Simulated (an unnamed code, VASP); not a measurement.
**SnO2 in two plane-wave programs**

Wanted: the spread between two codes on one cell, functional and k mesh. The cell is taken from a series of runs on this material, whose earlier steps may have relaxed, scaled, displaced or heated it; both programs get it as it stands.

Main program and level: unnamed code; plane waves, with VASP 6.6.1 beside it; LDA.

## (1) The structure

The cell holds 3 atoms: 1 Sn and 2 O. Its edges and angles: a = 3.039 Å, b = 3.039 Å, c = 28.700 Å, α = 90.0°, β = 90.0°, γ = 120.0°. Vacuum lies along c.

Structure file:

```cif
data_structure
_symmetry_space_group_name_H-M 'P 1'
_symmetry_Int_Tables_number 1
_cell_length_a 3.0394
_cell_length_b 3.0394
_cell_length_c 28.7000
_cell_angle_alpha 90.000
_cell_angle_beta 90.000
_cell_angle_gamma 120.000
_cell_volume 229.61
loop_
_atom_site_label
_atom_site_type_symbol
_atom_site_fract_x
_atom_site_fract_y
_atom_site_fract_z
_atom_site_occupancy
Sn1 Sn 0.33333 0.66667 0.34843 1
O2 O 0.66667 0.33333 0.39054 1
O3 O 0.66667 0.33333 0.30633 1
```

## (2) VASP: zone-centre phonons, LDA

Second derivatives magnify differences that forces hide, and they need a tight electronic threshold.

Lines of VASP's logs that name or quote its potential files are left out.

The input, INCAR:

```
SYSTEM = SnO2
PREC = Accurate
ENCUT = 600
EDIFF = 1E-08
NELM = 120
ISMEAR = 0
SIGMA = 0.01
LREAL = .FALSE.
ALGO = Normal
GGA = PW92
NBANDS = 19
LORBIT = 11
LWAVE = .FALSE.
LCHARG = .FALSE.
ISIF = 2
IBRION = 8
LEPSILON = .TRUE.
LASPH = .TRUE.
GGA_COMPAT = .FALSE.
EFERMI = MIDGAP
NELMDL = -8
KPAR = 2
```

The input, POSCAR:

```
SnO2
1.0
    3.0393884735      0.0000000000      0.0000000000
   -1.5196942368      2.6321876301      0.0000000000
    0.0000000000      0.0000000000     28.7000000000
Sn O
1 2
Direct
    0.3333333333      0.6666666667      0.3484320557
    0.6666666666      0.3333333334      0.3905390016
    0.6666666666      0.3333333334      0.3063251098
```

The input, KPOINTS:

```
Automatic mesh
0
Gamma
12 12 1
0 0 0
```

PAW data sets: Sn_d and O (LDA family, release 64).

The run is started by

```
$ mpirun -np 2 vasp_std
```

Numbers of over 12 decimals in the logs are rounded to 6 here.

The log of the run:

```text
[banner, memory and clock lines left out]
running    2 mpi-ranks, on    1 nodes
 distrk:  each k-point on    1 cores,    2 groups
 distr:  one band on    1 cores,    1 groups

 POSCAR found type information on POSCAR SnO
 POSCAR found :  2 types and       3 ions
|                                                                             |
|               ----> ADVICE to this user running VASP <----                  |
|                                                                             |
|     You enforced a specific xc type in the INCAR file but a different       |
|     [... a line on the potential file left out ...]
|     I HOPE YOU KNOW WHAT YOU ARE DOING!                                     |
|                                                                             |

 LDA part: xc-table for (Slater(with rela. corr.)+PW92), standard interpolation
 POSCAR, INCAR and KPOINTS ok, starting setup
 FFT: planning ... GRIDC
 FFT: planning ... GRID_SOFT
 FFT: planning ... GRID
 WAVECAR not read
 entering main loop
       N       E                     dE             d eps       ncg     rms          rms(c)
DAV:   1     0.260273291785E+03    0.26027E+03   -0.12373E+04   786   0.126E+03
DAV:   2     0.173803730668E+02   -0.24289E+03   -0.23421E+03   983   0.295E+02
DAV:   3    -0.207393677212E+02   -0.38120E+02   -0.37497E+02   872   0.138E+02
DAV:   4    -0.218714960897E+02   -0.11321E+01   -0.11313E+01  1024   0.287E+01
DAV:   5    -0.218893252989E+02   -0.17829E-01   -0.17827E-01   958   0.362E+00
DAV:   6    -0.218900930814E+02   -0.76778E-03   -0.76778E-03  1005   0.721E-01
DAV:   7    -0.218901275574E+02   -0.34476E-04   -0.34476E-04  1037   0.124E-01
DAV:   8    -0.218901277589E+02   -0.20148E-06   -0.20136E-06  1001   0.994E-03    0.103E+01
DAV:   9    -0.189991346294E+02    0.28910E+01   -0.14155E+01  1102   0.660E+01    0.454E+00
DAV:  10    -0.189618617774E+02    0.37273E-01   -0.98874E-01   785   0.788E+00    0.220E+00
DAV:  11    -0.189115800146E+02    0.50282E-01   -0.14347E-01   992   0.309E+00    0.695E-01
DAV:  12    -0.189023352443E+02    0.92448E-02   -0.17495E-02  1225   0.191E+00    0.125E-01
DAV:  13    -0.189028038627E+02   -0.46862E-03   -0.22128E-03   935   0.468E-01    0.527E-02
DAV:  14    -0.189028565397E+02   -0.52677E-04   -0.45663E-04  1193   0.296E-01    0.207E-02
[...]
DAV:  21    -0.189031861008E+02   -0.13122E-05   -0.10253E-07   800   0.147E-03    0.273E-04
DAV:  22    -0.189031863880E+02   -0.28719E-06   -0.10075E-08   761   0.992E-04    0.146E-04
DAV:  23    -0.189031866360E+02   -0.24798E-06   -0.46953E-09   697   0.347E-04    0.117E-04
DAV:  24    -0.189031867975E+02   -0.16149E-06   -0.29722E-09   668   0.349E-04    0.366E-05
DAV:  25    -0.189031868993E+02   -0.10179E-06   -0.79543E-10   743   0.395E-04    0.121E-04
DAV:  26    -0.189031869474E+02   -0.48097E-07   -0.38008E-10   735   0.253E-04    0.169E-05
DAV:  27    -0.189031869766E+02   -0.29198E-07   -0.87713E-11   704   0.856E-05    0.168E-05
DAV:  28    -0.189031869844E+02   -0.77803E-08    0.32967E-11   679   0.589E-05
   1 F= -.18903187E+02 E0= -.18903187E+02  d E =0.000000E+00
 Linear response reoptimize wavefunctions to high precision
DAV:   1    -0.189031869889E+02   -0.45229E-08    0.51594E-11   660   0.405E-05
DAV:   2    -0.189031869888E+02    0.76398E-10    0.57957E-11   679   0.153E-05
 Linear response G [H, r] |phi>, progress :
  Direction:   1
       N       E                     dE             d eps       ncg     rms
 LRF_COMMUTATOR internal error: the vector H(1)-e(1) S(1) |phi(0)> is not orthog
 onal to |phi(0)> (1.039565781210238E-004,-8.979449128698747E-014)
 LRF_COMMUTATOR internal error: the vector H(1)-e(1) S(1) |phi(0)> is not orthog
 onal to |phi(0)> (-1.184145908871735E-004,-1.137575277032621E-013)
 LRF_COMMUTATOR internal error: the vector H(1)-e(1) S(1) |phi(0)> is not orthog
 onal to |phi(0)> (1.100243177904010E-004,9.112502419306168E-015)
 LRF_COMMUTATOR internal error: the vector H(1)-e(1) S(1) |phi(0)> is not orthog
 onal to |phi(0)> (-1.994865919691165E-004,3.259892356055616E-014)
 LRF_COMMUTATOR internal error: the vector H(1)-e(1) S(1) |phi(0)> is not orthog
 onal to |phi(0)> (1.104597665456935E-004,1.842146227226671E-014)
 LRF_COMMUTATOR internal error: the vector H(1)-e(1) S(1) |phi(0)> is not orthog
[...]
RMM:  12    -0.523836988645E+00    0.40640E-06   -0.85798E-08  2256   0.121E-04    0.464E-06
 change of polarisation eV/A/(eV/A) component  2 :    -0.152     0.996     0.000
 dielectric tensor                  component  2 :    -0.119     1.785     0.000
 Linear response to external field, progress :
  Direction:   3
       N       E                     dE             d eps       ncg     rms          rms(c)
RMM:   1    -0.115928653759E+00   -0.11593E+00    0.11412E+00  1264   0.786E+00
RMM:   2    -0.437733187921E+00   -0.32180E+00   -0.11416E-01  1361   0.162E+00    0.299E+00
RMM:   3    -0.311889631406E+00    0.12584E+00   -0.11292E+00  1421   0.568E+00    0.357E+00
RMM:   4    -0.141204510584E+00    0.17069E+00   -0.49857E-01  1296   0.309E+00    0.727E-01
RMM:   5    -0.938941643104E-01    0.47310E-01   -0.13029E-01  1385   0.194E+00    0.165E-01
RMM:   6    -0.909233519027E-01    0.29708E-02   -0.42723E-03  1368   0.432E-01    0.143E-01
[...]
RMM:  11    -0.204955358155E+00   -0.47793E-07   -0.15671E-07  6108   0.168E-04    0.162E-05
RMM:  12    -0.204955384211E+00   -0.26057E-07   -0.13088E-07  5979   0.942E-05    0.251E-06
RMM:  13    -0.204955380766E+00    0.34454E-08   -0.11853E-07  6016   0.580E-05    0.923E-07
RMM:  14    -0.204955381637E+00   -0.87108E-09   -0.10262E-07  5148   0.400E-05    0.576E-07
RMM:  15    -0.204955380614E+00    0.10232E-08   -0.83956E-08  4713   0.304E-05    0.580E-07
 first order change of Fermi-energy   0.18743E-05
 force on displaced ion       1 direction 1 : -12.023   0.000   0.000
 Born effective charge ion    1 direction 1 :   4.089   0.000   0.000
 Linear response progress:
  Degree of freedom:   2/  4
       N       E                     dE             d eps       ncg     rms          rms(c)
RMM:   1    -0.254144231005E+00   -0.25414E+00    0.27724E+00   942   0.202E+01
RMM:   2    -0.257294667573E+00   -0.31504E-02   -0.22610E-02  1278   0.132E+00    0.152E-01
RMM:   3    -0.255499897093E+00    0.17948E-02   -0.33402E-03  1370   0.444E-01    0.888E-02
RMM:   4    -0.254055686541E+00    0.14442E-02   -0.13264E-03  1379   0.254E-01    0.284E-02
RMM:   5    -0.253912831337E+00    0.14286E-03   -0.95408E-05  1452   0.653E-02    0.177E-02
RMM:   6    -0.253837571183E+00    0.75260E-04   -0.62990E-05  1408   0.370E-02    0.126E-02
RMM:   7    -0.253871527230E+00   -0.33956E-04    0.27364E-09  1374   0.177E-02    0.216E-03
RMM:   8    -0.253871238566E+00    0.28866E-06   -0.57237E-06  1398   0.701E-03    0.143E-03
RMM:   9    -0.253873102598E+00   -0.18640E-05   -0.42639E-06  1399   0.546E-03    0.805E-04
RMM:  10    -0.253876159352E+00   -0.30568E-05   -0.18556E-06  1396   0.249E-03    0.337E-04
RMM:  11    -0.253875279337E+00    0.88001E-06   -0.13862E-07  1430   0.135E-03    0.293E-04
RMM:  12    -0.253875066529E+00    0.21281E-06    0.26234E-07  1443   0.105E-03    0.126E-04
RMM:  13    -0.253875355338E+00   -0.28881E-06    0.67540E-07  1482   0.398E-04    0.506E-05
RMM:  14    -0.253875636224E+00   -0.28089E-06    0.24010E-07  1441   0.226E-04    0.355E-05
RMM:  15    -0.253875542670E+00    0.93554E-07   -0.13442E-09  1424   0.175E-04    0.144E-05
RMM:  16    -0.253875517113E+00    0.25557E-07   -0.32033E-09  1439   0.115E-04    0.939E-06
RMM:  17    -0.253875536848E+00   -0.19735E-07   -0.49381E-08  1375   0.916E-05    0.403E-06
RMM:  18    -0.253875538806E+00   -0.19588E-08   -0.12880E-07  1429   0.336E-05    0.193E-06
RMM:  19    -0.253875536927E+00    0.18790E-08   -0.27056E-08  1420   0.200E-05    0.877E-07
 first order change of Fermi-energy  -0.73968E-03
 force on displaced ion       1 direction 3 :  -0.000  -0.000 -26.960
 Born effective charge ion    1 direction 3 :   0.000  -0.000   0.639
 Linear response progress:
  Degree of freedom:   3/  4
       N       E                     dE             d eps       ncg     rms          rms(c)
RMM:   1    -0.357892198896E+00   -0.35789E+00    0.21671E-01  5983   0.394E+00
RMM:   2    -0.346156545232E+00    0.11736E-01   -0.76405E-03  4699   0.115E+00    0.175E-01
RMM:   3    -0.347966966198E+00   -0.18104E-02   -0.15575E-03  5064   0.316E-01    0.928E-02
RMM:   4    -0.349308375672E+00   -0.13414E-02   -0.47349E-04  5071   0.161E-01    0.139E-02
RMM:   5    -0.349277834355E+00    0.30541E-04   -0.27495E-05  5457   0.384E-02    0.615E-03
RMM:   6    -0.349215524063E+00    0.62310E-04   -0.58552E-06  5473   0.149E-02    0.143E-03
RMM:   7    -0.349222595747E+00   -0.70717E-05   -0.19863E-07  5736   0.509E-03    0.638E-04
RMM:   8    -0.349225061752E+00   -0.24660E-05    0.37752E-07  5781   0.195E-03    0.231E-04
RMM:   9    -0.349225409601E+00   -0.34785E-06    0.10611E-07  5790   0.952E-04    0.819E-05
RMM:  10    -0.349225838474E+00   -0.42887E-06    0.24712E-07  5824   0.358E-04    0.268E-05
RMM:  11    -0.349225893547E+00   -0.55072E-07    0.10035E-07  6131   0.173E-04    0.512E-06
RMM:  12    -0.349225938547E+00   -0.45001E-07   -0.14237E-08  5974   0.762E-05    0.307E-06
RMM:  13    -0.349225934923E+00    0.36241E-08   -0.46689E-08  5860   0.408E-05    0.116E-06
 first order change of Fermi-energy  -0.66841E-04
 force on displaced ion       2 direction 1 :  -3.314  -0.002  -0.001
 Born effective charge ion    2 direction 1 :  -2.046  -0.000  -0.000
 Linear response progress:
  Degree of freedom:   4/  4
       N       E                     dE             d eps       ncg     rms          rms(c)
RMM:   1    -0.406209163095E+00   -0.40621E+00    0.22415E-01  1456   0.430E+00
RMM:   2    -0.395405142888E+00    0.10804E-01   -0.14200E-02  1282   0.859E-01    0.216E-01
RMM:   3    -0.395532527169E+00   -0.12738E-03   -0.24182E-03  1337   0.331E-01    0.867E-02
RMM:   4    -0.395863448972E+00   -0.33092E-03   -0.24949E-04  1336   0.125E-01    0.626E-02
RMM:   5    -0.396139541888E+00   -0.27609E-03   -0.21537E-04  1414   0.988E-02    0.227E-02
RMM:   6    -0.396238462502E+00   -0.98921E-04   -0.21427E-05  1442   0.305E-02    0.773E-03
RMM:   7    -0.396157046718E+00    0.81416E-04   -0.36626E-06  1328   0.143E-02    0.153E-03
RMM:   8    -0.396156038121E+00    0.10086E-05   -0.34489E-07  1366   0.473E-03    0.116E-03
RMM:   9    -0.396138713967E+00    0.17324E-04   -0.10791E-06  1332   0.459E-03    0.511E-04
RMM:  10    -0.396130731958E+00    0.79820E-05   -0.36521E-07  1410   0.242E-03    0.282E-04
RMM:  11    -0.396124013215E+00    0.67187E-05   -0.11704E-07  1458   0.124E-03    0.176E-04
RMM:  12    -0.396122451468E+00    0.15617E-05    0.10376E-06  1386   0.763E-04    0.736E-05
RMM:  13    -0.396121240688E+00    0.12108E-05    0.12283E-06  1464   0.545E-04    0.518E-05
RMM:  14    -0.396120683690E+00    0.55700E-06    0.24399E-07  1416   0.251E-04    0.245E-05
RMM:  15    -0.396120216666E+00    0.46702E-06    0.42423E-07  1464   0.164E-04    0.165E-05
RMM:  16    -0.396120002432E+00    0.21423E-06   -0.14169E-07  1444   0.124E-04    0.893E-06
RMM:  17    -0.396119909008E+00    0.93425E-07    0.49381E-08  1482   0.853E-05    0.463E-06
RMM:  18    -0.396119851565E+00    0.57442E-07    0.73276E-08  1442   0.785E-05    0.306E-06
RMM:  19    -0.396119832721E+00    0.18845E-07    0.97623E-08  1509   0.387E-05    0.822E-07
RMM:  20    -0.396119825419E+00    0.73012E-08    0.54885E-08  1445   0.279E-05    0.688E-07
 first order change of Fermi-energy  -0.89639E+00
 force on displaced ion       2 direction 3 :  -0.000  -0.000 -19.188
 Born effective charge ion    2 direction 3 :   0.000   0.000  -0.320
 Born effective charges drift removed
 Linear response finished
```

[end of part 1 of 3]

[Lines on the potential files, build, host, timing and source positions are cut from VASP's logs without a mark.]

[Logs are printed without paths, hosts, clocks, repeated set-up lines and the standing remarks that a program may print on its own settings, such as how far it seeks lower states.]

[Hosts, paths, dates, database ids (printed as entryN), source tags and the programs' standing remarks are cut or masked in the printed files.]

[VASP runs that did not converge can be left out without a line of their own.]
